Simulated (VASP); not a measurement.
An input for the unnamed code (written as the equivalent of a VASP run, and not itself run):

Unnamed-code input:
```yaml
crystal:
  lattice:
    - [0.0000000, 2.9696650, 2.9696650]
    - [2.9696650, 0.0000000, 2.9696650]
    - [2.9696650, 2.9696650, 0.0000000]
  atoms:
    - { symbol: Hg, position: [0.0000000, 0.0000000, 0.0000000] }
    - { symbol: S, position: [0.2500000, 0.2500000, 0.2500000] }
kpoints:
  mp_grid: { grid: [10, 10, 10] }
hamiltonian:
  xc: r2scan
  pseudopotentials: { kind: paw }
scf:
  occupations: { method: methfessel_paxton, width: 0.1 }
  max_iter: 100
relax:
  max_steps: 60
  f_tol: 0.01
  cell: {}
output: { forces: true, stress: true, eigenvalues: true }
```

Problem. Write the VASP files for the same calculation (r2SCAN).

Solution. One answer among several that fit: 
KPOINTS:
```
Automatic mesh
0
G
 10 10 10
0 0 0
```

**INCAR**
```
! general
SYSTEM  = HgS
PREC    = Accurate
ENCUT   = 400   ! plane-wave cut-off (eV)
LREAL   = .False.   ! projection in real space or not
LASPH   = .True.

! electronic loop
EDIFF   = 1E-6   ! SCF stop (eV)
NELM    = 100   ! most electronic steps
ALGO    = Normal   ! blocked Davidson
LMAXMIX = 6   ! l cut-off of mixed one-centre charges
LMIXTAU = .True.

! smearing
ISMEAR  = 1
SIGMA   = 0.1

! functional
METAGGA = R2SCAN

! ions
IBRION  = 2   ! conjugate gradients
NSW     = 60
ISIF    = 3   ! ions, shape and volume
EDIFFG  = -0.01   ! ionic stop

! output
LWAVE   = .False.
LCHARG  = .False.
```

**POSCAR**
```
HgS
1
    0.0000000000     2.9696650000     2.9696650000
    2.9696650000     0.0000000000     2.9696650000
    2.9696650000     2.9696650000     0.0000000000
Hg S
1 1
Direct
  0.0000000000   0.0000000000   0.0000000000
  0.2500000000   0.2500000000   0.2500000000
```

POTCAR, in this order: Hg S (PBE.64 set). Program: vasp_std.

Limits of the translation: each code has its own PAW files, so the cut-off isn't converted (ENCUT is set for VASP's; basis.ecutwfc is left out, and the unnamed code then takes the one that its files recommend); the unnamed code stops its SCF on the density residual and VASP on the energy change (EDIFF).

The structure comes from a computed database's HgS entry (F-43m); how it stands against other phases isn't given here. This run relaxes it. Symmetry was kept, so distortions that lower it aren't found.
